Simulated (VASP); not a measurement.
# Ca3SnH2 (P6/mmm) in VASP: relaxation of cell and atoms with PBE

Aim: the relaxation of cell and atoms of Ca3SnH2 with PBE.

All numbers are computed with VASP 6.6.1; they aren't measurements. Logs are shortened: lines on timing, memory, paths and dates and some standing lists are left out, and cuts for length are marked.

**1. The cell of the first run**

The structure is hexagonal, space group P6/mmm (No. 191). Conventional cell: a = 6.224 Å, b = 6.224 Å, c = 3.894 Å, α = 90.00°, β = 90.00°, γ = 120.00°. Ca (site symmetry mmm) has 4 H at 2.65 Å and 4 Ca at 3.11 Å within 3.5 Å. Sn (site symmetry 6/mmm) has 6 H at 3.59 Å and 12 Ca at 3.67 Å and 2 Sn at 3.89 Å within 4.7 Å. H (site symmetry -6m2) has 6 Ca at 2.65 Å and 3 H at 3.59 Å and 3 Sn at 3.59 Å within 3.6 Å.

**2. Relaxation of cell and atoms, PBE**

The input, INCAR:

```
SYSTEM = Ca3SnH2
ALGO = Normal
EDIFF = 1E-6
EDIFFG = -0.01
ENCUT = 600
GGA = PE
IBRION = 2
ISIF = 3
ISMEAR = 0
LASPH = .True.
LCHARG = .False.
LREAL = .False.
LWAVE = .False.
NELM = 100
NSW = 100
PREC = Accurate
SIGMA = 0.1
```

The input, KPOINTS:

```
k-points
0
Gamma
  6 6 10
  0 0 0
```

The input, POSCAR:

```
Ca3SnH2
1.0
    6.2235073659      0.0000000000      0.0000000000
   -3.1117536829      5.3897154794      0.0000000000
    0.0000000000      0.0000000000      3.8943317929
Ca Sn H
3 1 2
Direct
    0.5000000000      0.0000000000      0.5000000000
    0.5000000000      0.5000000000      0.5000000000
    0.0000000000      0.5000000000      0.5000000000
    0.0000000000      0.0000000000      0.0000000000
    0.3333333333      0.6666666667      0.0000000000
    0.6666666667      0.3333333333      0.0000000000
```

Potentials or basis: VASP PAW PBE potentials, release 64 (Ca_sv, Sn_d, H).

Started as:

```bash
cat potpaw_PBE.64/Ca_sv/POTCAR potpaw_PBE.64/Sn_d/POTCAR potpaw_PBE.64/H/POTCAR > POTCAR
mpirun -np 1 vasp_std > vasp.out
```

OUTCAR:

```text
SYSTEM = Ca3SnH2
   EDIFF = 1E-6
   EDIFFG = -0.01
   ENCUT = 600
   GGA = PE
   IBRION = 2
   ISIF = 3
   ISMEAR = 0
   LASPH = .True.
   LREAL = .False.
   NELM = 100
   NSW = 100
   PREC = Accurate

 ion  position               nearest neighbor table
   1  0.500  0.000  0.500-   2 3.11   2 3.11   3 3.11   3 3.11
   2  0.500  0.500  0.500-   1 3.11   1 3.11   3 3.11   3 3.11
   3  0.000  0.500  0.500-   1 3.11   1 3.11   2 3.11   2 3.11
   4  0.000  0.000  0.000-
   5  0.333  0.667  0.000-
   6  0.667  0.333  0.000-

  LATTYP: Found a hexagonal cell.
 ALAT       =     6.2235073659
 C/A-ratio  =     0.6257455104

  Lattice vectors:

 A1 = (   6.2235073659,   0.0000000000,   0.0000000000)
 A2 = (  -3.1117536829,   5.3897154794,   0.0000000000)
 A3 = (   0.0000000000,   0.0000000000,   3.8943317929)

Analysis of symmetry for initial positions (statically):
=====================================================================
 Subroutine PRICEL returns:
 Original cell was already a primitive cell.

 Routine SETGRP: Setting up the symmetry group for a
 hexagonal supercell.

 Subroutine GETGRP returns: Found 24 space group operations
 (whereof 24 operations were pure point group operations)
 out of a pool of 24 trial point group operations.

The static configuration has the point symmetry D_6h.

Analysis of symmetry for dynamics (positions and initial velocities):
=====================================================================
 Subroutine PRICEL returns:
 Original cell was already a primitive cell.

 Routine SETGRP: Setting up the symmetry group for a
 hexagonal supercell.

 Subroutine GETGRP returns: Found 24 space group operations
 (whereof 24 operations were pure point group operations)
 out of a pool of 24 trial point group operations.

The dynamic configuration has the point symmetry D_6h.

 Subroutine INISYM returns: Found 24 space group operations
 (whereof 24 operations are pure point group operations),
 and found     1 'primitive' translations

----------------------------------------------------------------------------------------

                                     Primitive cell

  volume of cell :     130.6273

  direct lattice vectors                    reciprocal lattice vectors
     6.223507366  0.000000000  0.000000000     0.160681098  0.092769275  0.000000000
    -3.111753683  5.389715479  0.000000000     0.000000000  0.185538551  0.000000000
     0.000000000  0.000000000  3.894331793     0.000000000  0.000000000  0.256783462

  length of vectors
     6.223507366  6.223507366  3.894331793     0.185538551  0.185538551  0.256783462

  position of ions in fractional coordinates (direct lattice)
     0.500000000  0.000000000  0.500000000
     0.500000000  0.500000000  0.500000000
     1.000000000  0.500000000  0.500000000
     0.000000000  0.000000000  0.000000000
     0.333333333  0.666666667  0.000000000
     0.666666667  0.333333333  0.000000000

  ion indices of the primitive-cell ions
   primitive index   ion index
                 1           1
                 2           2
                 3           3
                 4           4
                 5           5
                 6           6

----------------------------------------------------------------------------------------

 KPOINTS: k-points

Automatic generation of k-mesh.
 Grid dimensions read from file:
 generate k-points for:    6    6   10

 Generating k-lattice:

  Cartesian coordinates                     Fractional coordinates (reciprocal lattice)
     0.026780183  0.015461546  0.000000000     0.166666667  0.000000000  0.000000000
     0.000000000  0.030923092  0.000000000     0.000000000  0.166666667  0.000000000
     0.000000000  0.000000000  0.025678346     0.000000000  0.000000000  0.100000000

  Length of vectors
     0.030923092  0.030923092  0.025678346

  Shift w.r.t. Gamma in fractional coordinates (k-lattice)
     0.000000000  0.000000000  0.000000000

 Subroutine IBZKPT returns following result:
 ===========================================

 Found     42 irreducible k-points:

 Following reciprocal coordinates:
            Coordinates               Weight
  0.000000  0.000000  0.000000      1.000000
  0.166667 -0.000000  0.000000      6.000000
  0.333333 -0.000000  0.000000      6.000000
  0.500000 -0.000000  0.000000      3.000000
  0.166667  0.166667  0.000000      6.000000
  0.333333  0.166667  0.000000     12.000000
[... 16 lines left out ...]
  0.166667 -0.000000  0.300000     12.000000
  0.333333 -0.000000  0.300000     12.000000
 [... further k-points ...]
   k-points           NKPTS =     42   k-points in BZ     NKDIM =     42   number of bands    NBANDS=     27
   number of dos      NEDOS =    301   number of ions     NIONS =      6
   total plane-waves  NPLWV =  80000
   dimension x,y,z NGX =    50 NGY =   50 NGZ =   32
   dimension x,y,z NGXF=   100 NGYF=  100 NGZF=   64
   ions per type =               3   1   2
   NGX,Y,Z   is equivalent  to a cutoff of  13.36, 13.36, 13.66 a.u.
   NGXF,Y,Z  is equivalent  to a cutoff of  26.71, 26.71, 27.32 a.u.
 SYSTEM =  Ca3SnH2
   PREC   = accura    normal or accurate (medium, high low for compatibility)
   ISTART =      0    job   : 0-new  1-cont  2-samecut
   ICHARG =      2    charge: 1-file 2-atom 10-const
   ISPIN  =      1    spin polarized calculation?
   LNONCOLLINEAR =      F non collinear calculations
   LSORBIT =      F    spin-orbit coupling
   LASPH  =      T    aspherical Exc in radial PAW
   ENCUT  =  600.0 eV  44.10 Ry    6.64 a.u.  12.43 12.43  7.78*2*pi/ulx,y,z
   NELM   =    100;   NELMIN=  2; NELMDL= -5     # of ELM steps
   EDIFF  = 0.1E-05   stopping-criterion for ELM
   LREAL  =      F    real-space projection
   EDIFFG = -.1E-01   stopping-criterion for IOM
   NSW    =    100    number of steps for IOM
   IBRION =      2    ionic relax: 0-MD 1-quasi-New 2-CG
   NFREE  =      1    steps in history (QN), initial steepest desc. (CG)
   ISIF   =      3    stress and relaxation
   ISYM   =      2    0-nonsym 1-usesym 2-fastsym
   POTIM  = 0.5000    time-step for ionic-motion
   TEBEG  =    0.0;   TEEND  =   0.0 temperature during run
   PSTRESS=    0.0 pullay stress
   NELECT =      46.0000    total number of electrons
   NUPDOWN=      -1.0000    fix difference up-down
   EMIN   =  10.00;   EMAX   =-10.00  energy-range for DOS
   EFERMI =   0.00;   METHOD = LEGACY
   ISMEAR =     0;   SIGMA  =   0.10  broadening in eV -4-tet -1-fermi 0-gaus
   EFERMI_NEDOS =   21; number of points for ismear=-14 and -15
   IALGO  =     38    algorithm
   IMIX   =      4    mixing-type and parameters
     AMIX     =   0.40;   BMIX     =  1.00
     AMIX_MAG =   1.60;   BMIX_MAG =  1.00
  volume/ion in A,a.u.               =      21.77       146.92
  Fermi-wavevector in a.u.,A,eV,Ry     =   1.156066  2.184649 18.184044  1.336490
  Thomas-Fermi vector in A             =   2.292690
   LORBIT       =      0    0 simple, 1 ext, 2 COOP (PROOUT), +10 PAW based schemes
   GGA     = PE    functional components
   LHFCALC =     F    Hartree Fock is set to
   AEXX    =    0.0000 exact exchange contribution
   IVDW    =     0    specifies the selected vdW correction
   LEPSILON=     F    determine dielectric tensor
   LRPA    =     F    only Hartree local field effects (RPA)
 conjugate gradient relaxation of ions
 non-spin polarized calculation
 Gauss-broadening in eV      SIGMA  =   0.10
  energy-cutoff  :      600.00
  volume of cell :      130.63
 maximum number of plane-waves:      4385
 NGX is ok and might be reduce to    50
   NGX = 25   NGY = 25   NGZ = 15

--------------------------------------- Ionic step        1  -------------------------------------------

 number of electron      46.0000003 magnetization

 Free energy of the ion-electron system (eV)
  ---------------------------------------------------
  ext. energy  EPLUGINS =         0.00000000
  ---------------------------------------------------
  free energy    TOTEN  =       -17.07046008 eV

  energy without entropy =      -17.05313076  energy(sigma->0) =      -17.06179542

------------------------ aborting loop because EDIFF is reached ----------------------------------------

  FORCE on cell =-STRESS in cart. coord.  units (eV):
  Direction    XX          YY          ZZ          XY          YZ          ZX
  --------------------------------------------------------------------------------------
  -------------------------------------------------------------------------------------
  Total        3.5423723      3.5423723    -10.5219455      0.0000000     -0.0000000      0.0000000
  in kB       43.4480994     43.4480994   -129.0543460      0.0000000     -0.0000000      0.0000000
  external PRESSURE =     -14.0527157 kB  Pullay stress =       0.0000000 kB
[... 265 lines left out ...]
  energy  without entropy=      -18.1577311804  energy(sigma->0) =      -18.16301513

--------------------------------------- Ionic step        8  -------------------------------------------

 number of electron      46.0000000 magnetization

 Free energy of the ion-electron system (eV)
  ---------------------------------------------------
  ext. energy  EPLUGINS =         0.00000000
  ---------------------------------------------------
  free energy    TOTEN  =       -18.16838584 eV

  energy without entropy =      -18.15768907  energy(sigma->0) =      -18.16303745

 E-fermi :   4.9014     XC(G=0):  -9.3293

 val. band max:        4.8854117267   @ k =   0.5000  -0.0000   0.4000
 cond. band min:       4.9073445763   @ k =   0.1667   0.1667   0.1000
 fundamental gap:      0.0219328496
 Fermi energy:         4.9013873363

 k-point     1 :       0.0000    0.0000    0.0000
  band No.  band energies     occupation
      1     -37.1146      2.00000
      2     -37.0425      2.00000
      3     -37.0425      2.00000
      4     -18.5383      2.00000
      5     -18.2274      2.00000
      6     -18.2274      2.00000
[... 709 lines left out ...]
     26       6.0179      0.00000
     27       6.3736      0.00000

 [... further k-points ...]

------------------------ aborting loop because EDIFF is reached ----------------------------------------

  FORCE on cell =-STRESS in cart. coord.  units (eV):
  Direction    XX          YY          ZZ          XY          YZ          ZX
  --------------------------------------------------------------------------------------
  -------------------------------------------------------------------------------------
  Total        0.0013815      0.0013815      0.0209117      0.0000000      0.0000000      0.0000000
  in kB        0.0183315      0.0183315      0.2774906      0.0000000      0.0000000      0.0000000
  external PRESSURE =       0.1047179 kB  Pullay stress =       0.0000000 kB
[... 21 lines left out ...]
  FREE ENERGIE OF THE ION-ELECTRON SYSTEM (eV)
  ---------------------------------------------------
  free  energy   TOTEN  =       -18.1683858384 eV

  energy  without entropy=      -18.1576890678  energy(sigma->0) =      -18.16303745

 reached required accuracy - stopping structural energy minimisation
```

It took 6.9 min on 1 thread of AMD EPYC 9R45 (Zen 5), shared host; peak memory 0.37 GiB.

What came out:

* Free energy: -18.1684 eV
* Relaxed volume: 20.12 Å³/atom
* Relaxed cell: a = 6.500 Å, b = 6.500 Å, c = 3.300 Å, α = 90.00°, β = 90.00°, γ = 120.00°
* Space group after relaxing (to 0.1 Å): P6/mmm (No. 191)
* Energy gained by relaxing: 183.0 meV/atom
* Ionic steps: 8
* Pressure after relaxing: 0.0 GPa
* Band gap on the k mesh: zero (bands 23 and 24 overlap by 1.78 eV)

Step by step:
```csv
step,energy change (eV),largest force (eV/Å),pressure (GPa),volume (Å³)
1,0.0000,0.0000,-1.41,130.63
2,-0.8507,0.0000,-1.31,126.48
3,-1.0934,0.0000,-0.61,122.84
4,-1.0949,0.0000,-0.50,122.53
5,-1.0976,0.0000,-0.13,121.20
6,-1.0978,0.0000,0.00,120.76
7,-1.0978,0.0000,0.02,120.72
8,-1.0979,0.0000,0.01,120.74
```

Final structure:
```
Ca Sn H
1.0
     6.49984    0.00000    0.00000
    -3.24992    5.62903    0.00000
     0.00000    0.00000    3.30001
Ca Sn H
3 1 2
Direct
  0.50000 0.00000 0.50000
  0.50000 0.50000 0.50000
  0.00000 0.50000 0.50000
  0.00000 0.00000 0.00000
  0.33333 0.66667 0.00000
  0.66667 0.33333 0.00000
```

Caveat: a cell axis changed by over 15 % at a fixed basis, so the end point is rough; spin-orbit coupling is left out, which moves the levels of the heavy elements.

The gap in the log of VASP goes by the Fermi energy; the results here count the filled bands.